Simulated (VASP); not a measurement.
# TlGa (Fm-3m) in VASP: notebook, part 2 of 2

VASP 6.6.1. The steps go on from the part before.

### Step 6. Relaxation of cell and atoms, TPSS

The input, INCAR:

```
PREC     = Accurate       # precision mode
ENCUT    = 600            # plane-wave cutoff, eV
EDIFF    = 1E-6           # SCF threshold, eV
ISMEAR   = 1              # smearing method
SIGMA    = 0.1            # smearing width, eV
LREAL    = F              # projectors in reciprocal space
LASPH    = T              # aspherical terms in the spheres
NELM     = 100            # most SCF steps
ALGO     = Normal         # electronic algorithm
ISIF     = 3              # what is computed and relaxed
LWAVE    = F              # write WAVECAR
LCHARG   = F              # write CHGCAR
METAGGA  = TPSS           # meta-GGA
LMIXTAU  = T            
IBRION   = 2              # ionic algorithm
NSW      = 60             # ionic steps
EDIFFG   = -0.01          # ionic threshold
```

The input, KPOINTS:

```
Automatic mesh
0
Gamma
  8 8 8
```

The input, POSCAR:

```
TlGa
1.0
    0.0000000000      3.0248848800      3.0248848800
    3.0248848800      0.0000000000      3.0248848800
    3.0248848800      3.0248848800      0.0000000000
Tl Ga
1 1
Direct
    0.0000000000      0.0000000000      0.0000000000
    0.5000000000      0.5000000000      0.5000000000
```

Potentials or basis: VASP PAW PBE potentials, release 64 (Tl_d, Ga_d).

Run with:

```console
cat potpaw_PBE.64/Tl_d/POTCAR potpaw_PBE.64/Ga_d/POTCAR > POTCAR
mpirun -np 1 vasp_std > vasp.out
```

OUTCAR:

```text
PREC = Accurate
   ENCUT = 600
   EDIFF = 1E-6
   ISMEAR = 1
   LREAL = F
   LASPH = T
   NELM = 100
   ISIF = 3
   METAGGA = TPSS
   IBRION = 2
   NSW = 60
   EDIFFG = -0.01

 ion  position               nearest neighbor table
   1  0.000  0.000  0.000-   2 3.02   2 3.02   2 3.02   2 3.02   2 3.02   2 3.02
   2  0.500  0.500  0.500-   1 3.02   1 3.02   1 3.02   1 3.02   1 3.02   1 3.02

  LATTYP: Found a face centered cubic cell.
 ALAT       =     6.0497697600

  Lattice vectors:

 A1 = (   0.0000000000,   3.0248848800,   3.0248848800)
 A2 = (   3.0248848800,   0.0000000000,   3.0248848800)
 A3 = (   3.0248848800,   3.0248848800,   0.0000000000)

Analysis of symmetry for initial positions (statically):
=====================================================================
 Subroutine PRICEL returns:
 Original cell was already a primitive cell.

 Routine SETGRP: Setting up the symmetry group for a
 face centered cubic supercell.

 Subroutine GETGRP returns: Found 48 space group operations
 (whereof 48 operations were pure point group operations)
 out of a pool of 48 trial point group operations.

The static configuration has the point symmetry O_h .

Analysis of symmetry for dynamics (positions and initial velocities):
=====================================================================
 Subroutine PRICEL returns:
 Original cell was already a primitive cell.

 Routine SETGRP: Setting up the symmetry group for a
 face centered cubic supercell.

 Subroutine GETGRP returns: Found 48 space group operations
 (whereof 48 operations were pure point group operations)
 out of a pool of 48 trial point group operations.

The dynamic configuration has the point symmetry O_h .

 Subroutine INISYM returns: Found 48 space group operations
 (whereof 48 operations are pure point group operations),
 and found     1 'primitive' translations

[... 125 lines left out ...]
 conjugate gradient relaxation of ions
 non-spin polarized calculation
 Methfessel and Paxton  Order N= 1 SIGMA  =   0.10
  energy-cutoff  :      600.00
  volume of cell :       55.35
 maximum number of plane-waves:      1868
 NGX is ok and might be reduce to    36
   NGX = 17   NGY = 17   NGZ = 17

--------------------------------------- Ionic step        1  -------------------------------------------

 number of electron      26.0000003 magnetization

 Free energy of the ion-electron system (eV)
  ---------------------------------------------------
  ext. energy  EPLUGINS =         0.00000000
  ---------------------------------------------------
  free energy    TOTEN  =       -12.22297965 eV

  energy without entropy =      -12.22304305  energy(sigma->0) =      -12.22300078

------------------------ aborting loop because EDIFF is reached ----------------------------------------

  FORCE on cell =-STRESS in cart. coord.  units (eV):
  Direction    XX          YY          ZZ          XY          YZ          ZX
  --------------------------------------------------------------------------------------
  -------------------------------------------------------------------------------------
  Total       -0.7669895     -0.7669895     -0.7669895      0.0000000      0.0000000      0.0000000
  in kB      -22.1995138    -22.1995138    -22.1995138      0.0000000      0.0000000      0.0000000
  external PRESSURE =     -22.1995138 kB  Pullay stress =       0.0000000 kB
[... 59 lines left out ...]
--------------------------------------- Ionic step        3  -------------------------------------------

 number of electron      25.9999998 magnetization

 Free energy of the ion-electron system (eV)
  ---------------------------------------------------
  ext. energy  EPLUGINS =         0.00000000
  ---------------------------------------------------
  free energy    TOTEN  =       -12.25407289 eV

  energy without entropy =      -12.25344383  energy(sigma->0) =      -12.25386320

 E-fermi :   5.2616     XC(G=0): -10.4322

 val. band max:        5.2248056640   @ k =   0.3750   0.2500   0.0000
 cond. band min:       5.4749837739   @ k =   0.5000   0.3750   0.0000
 fundamental gap:      0.2501781099
 Fermi energy:         5.2616101152

 k-point     1 :       0.0000    0.0000    0.0000
  band No.  band energies     occupation
      1      -9.7567      2.00000
      2      -9.7567      2.00000
      3      -9.7053      2.00000
      4      -9.7053      2.00000
      5      -9.7053      2.00000
      6      -6.2421      2.00000
[... 457 lines left out ...]
      4      -9.6880      2.00000
      5      -9.6794      2.00000
      6      -6.4281      2.00000
[... 9 lines left out ...]
     16       9.4501      0.00000
     17      13.1701      0.00000

 [... further k-points ...]

------------------------ aborting loop because EDIFF is reached ----------------------------------------

  FORCE on cell =-STRESS in cart. coord.  units (eV):
  Direction    XX          YY          ZZ          XY          YZ          ZX
  --------------------------------------------------------------------------------------
  -------------------------------------------------------------------------------------
  Total       -0.0141976     -0.0141976     -0.0141976      0.0000000     -0.0000000      0.0000000
  in kB       -0.4434789     -0.4434789     -0.4434789      0.0000000     -0.0000000      0.0000000
  external PRESSURE =      -0.4434789 kB  Pullay stress =       0.0000000 kB
[... 17 lines left out ...]
  FREE ENERGIE OF THE ION-ELECTRON SYSTEM (eV)
  ---------------------------------------------------
  free  energy   TOTEN  =       -12.2540728905 eV

  energy  without entropy=      -12.2534438256  energy(sigma->0) =      -12.25386320

 reached required accuracy - stopping structural energy minimisation
```

OSZICAR:

```text
N       E                     dE             d eps       ncg     rms          rms(c)
DAV:   1     0.158227207311E+03    0.15823E+03   -0.14691E+04   987   0.230E+03
[... 36 lines left out ...]
DAV:   4    -0.122471959154E+02    0.76868E-02   -0.12597E-02  1000   0.120E+00    0.634E-02
DAV:   5    -0.122519689762E+02   -0.47731E-02   -0.84820E-03   989   0.842E-01    0.134E-02
DAV:   6    -0.122535306815E+02   -0.15617E-02   -0.24070E-03   989   0.394E-01    0.196E-02
DAV:   7    -0.122539851259E+02   -0.45444E-03   -0.13375E-04   994   0.886E-02    0.945E-03
DAV:   8    -0.122540686982E+02   -0.83572E-04   -0.53085E-05  1010   0.509E-02    0.367E-03
DAV:   9    -0.122540727119E+02   -0.40137E-05   -0.56810E-06   820   0.226E-02    0.740E-04
DAV:  10    -0.122540728905E+02   -0.17860E-06   -0.20423E-07   531   0.478E-03
   3 F= -.12254073E+02 E0= -.12253863E+02  d E =-.310932E-01
```

Wall time 4.6 min (1 thread of Intel Xeon Platinum 8375C at 2.90GHz (Ice Lake), shared host); peak memory 0.24 GiB.

Results:

- Free energy: -12.2541 eV
- Relaxed volume: 25.65 Å³/atom
- Relaxed cell: a = 4.171 Å, b = 4.171 Å, c = 4.171 Å, α = 60.00°, β = 60.00°, γ = 60.00°
- Space group after relaxing (to 0.05 Å): Fm-3m (No. 225)
- Energy gained by relaxing: 15.5 meV/atom
- Ionic steps: 3
- Pressure after relaxing: 0.0 GPa
- Band gap on the k mesh: none (metal or under the smearing width)

Step by step:
| step | energy change (eV) | largest force (eV/Å) | pressure (GPa) | volume (Å³) |
| --- | --- | --- | --- | --- |
| 1 | 0.0000 | 0.0000 | -2.22 | 55.35 |
| 2 | -0.0286 | 0.0000 | -0.71 | 52.34 |
| 3 | -0.0311 | 0.0000 | -0.04 | 51.29 |

Final structure:
```
Tl Ga
1.0
     0.00000    2.94899    2.94899
     2.94899    0.00000    2.94899
     2.94899    2.94899    0.00000
Tl Ga
1 1
Direct
  0.00000 0.00000 0.00000
  0.50000 0.50000 0.50000
```

Levels at points of the mesh, in eV from the Fermi level:
| k point | band 9 | band 10 | band 11 | band 12 | band 13 | band 14 | band 15 | band 16 | band 17 |
| --- | --- | --- | --- | --- | --- | --- | --- | --- | --- |
| (0.00, 0.00, 0.00) | -11.48 | -11.48 | -10.12 | 1.38 | 2.23 | 2.23 | 2.23 | 7.92 | 8.00 |
| (0.50, 0.00, 0.00) | -11.42 | -11.42 | -6.85 | -6.52 | 3.34 | 3.34 | 3.60 | 3.60 | 3.72 |
| (0.50, 0.50, 0.00) | -11.38 | -11.38 | -6.28 | -3.53 | -2.52 | -0.55 | -0.55 | 4.53 | 10.91 |

Caveat: the PAW data sets were made with another functional, which shifts forces and pressure a little.

### Step 7. Summary

```tsv
task	level	potentials or basis	spin	cell	k mesh	cutoff (eV)	smearing	other keys	gap on the mesh (eV)	pressure (GPa)	relaxed volume (Å³/atom)
relaxation of cell and atoms	PBE	VASP PAW PBE potentials, release 64 (Tl_d, Ga_d)	off	relaxed	8 × 8 × 8	600	methfessel-paxton 0.2 eV	-	none	0.0	26.94
relaxation of cell and atoms	LDA	VASP PAW LDA potentials, release 64 (Tl_d, Ga_d)	off	relaxed	8 × 8 × 8	600	methfessel-paxton 0.2 eV	-	none	0.0	23.66
single point	vdW-DF-cx	VASP PAW PBE potentials, release 64 (Tl, Ga)	SOC, no magnetisation	as given	6 × 6 × 6	500	gaussian 0.01 eV	NELMIN = 4; ALGO = All; NBANDS = 7	-	-1.2	-
relaxation of cell and atoms	r2SCAN	VASP PAW PBE potentials, release 64 (Tl_d, Ga_d)	off	relaxed	8 × 8 × 8	600	methfessel-paxton 0.1 eV	-	none	0.0	25.45
relaxation of cell and atoms	TPSS	VASP PAW PBE potentials, release 64 (Tl_d, Ga_d)	off	relaxed	8 × 8 × 8	600	methfessel-paxton 0.1 eV	-	none	0.0	25.65
```

Caveats: the PAW data sets were made with another functional, which shifts forces and pressure a little (some runs).

Total energies depend on the potentials used, so only differences within one code and one set of settings carry meaning.
